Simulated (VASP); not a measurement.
A run of VASP 6.6.1 is set up as follows.

File INCAR:

```
SYSTEM = Al12HCl
ALGO = Normal
EDIFF = 1E-6
ENCUT = 400
GGA = PS
GGA_COMPAT = .False.
ISIF = 2
ISMEAR = 0
LASPH = .True.
LCHARG = .False.
LREAL = .False.
LWAVE = .False.
NBANDS = 35
NELM = 120
NELMDL = -8
PREC = Accurate
SIGMA = 0.15
```

File KPOINTS:

```
k-points
0
Gamma
  1 1 1
  0 0 0
```

Contents of POSCAR:

```
Al12HCl
1.0
    5.7275650000      0.0000000000      0.0000000000
    2.8637820000      4.9602170000      0.0000000000
    0.0000000000      0.0000000000     17.6765370000
Al Cl H
12 1 1
Direct
    0.1666666208      0.1666667003      0.0565722234
    0.6666667081      0.1666667003      0.0565722234
    0.1666666712      0.6666665995      0.0565722234
    0.6666667585      0.6666665995      0.0565722234
   -0.1674554907      0.3339759127      0.1902084102
    0.3323542647      0.3337325766      0.1900484241
   -0.1674795689      0.8339242013      0.1894895476
    0.3324587150      0.8341522155      0.1901392224
   -0.0013679695      0.0006806154      0.3233676936
    0.5015403472     -0.0004794145      0.3234014672
   -0.0018675814      0.5023338697      0.3231401603
    0.4986965065      0.5007704300      0.3239886297
    0.2412135249      0.1595819296      0.5171980236
    0.1707204245      0.1683545297      0.4454908221
```

Potentials or basis: VASP PAW PBE potentials, release 64 (Al, Cl, H).

Command:

```bash
$ cat potpaw_PBE.64/Al/POTCAR potpaw_PBE.64/Cl/POTCAR potpaw_PBE.64/H/POTCAR > POTCAR
$ mpirun -np 1 vasp_gam > vasp.out
```

Estimate the largest force.

1.462 eV/Å.

Predict the band gap on the k mesh.

zero (filled and empty bands touch).

Forces in eV/Å, atoms in the order of the input:
```
Al  -0.070  0.013  1.342
Al   0.045  0.029  1.447
Al   0.039 -0.006  1.424
Al  -0.003 -0.036  1.461
Al   0.041 -0.033 -0.017
Al  -0.042 -0.023  0.014
Al  -0.009  0.006 -0.018
Al  -0.009  0.051  0.004
Al   0.120  0.096 -1.309
Al  -0.087  0.041 -1.330
Al  -0.032 -0.134 -1.304
Al   0.004 -0.003 -1.430
Cl   0.037 -0.010 -0.123
H   -0.036  0.007 -0.163
```

Caveat: the k points lie up to 1.27 Å⁻¹ apart, too coarse for converged energies, forces and pressures; there is no dipole correction, which matters where the two faces differ; the PAW data sets were made with another functional, which shifts forces and pressure a little.

The PBEsol single point behind this (14 atoms in its input) needed 56 s of wall time on one MPI rank of Intel Xeon 8481C. The host was shared, so the time is rough.
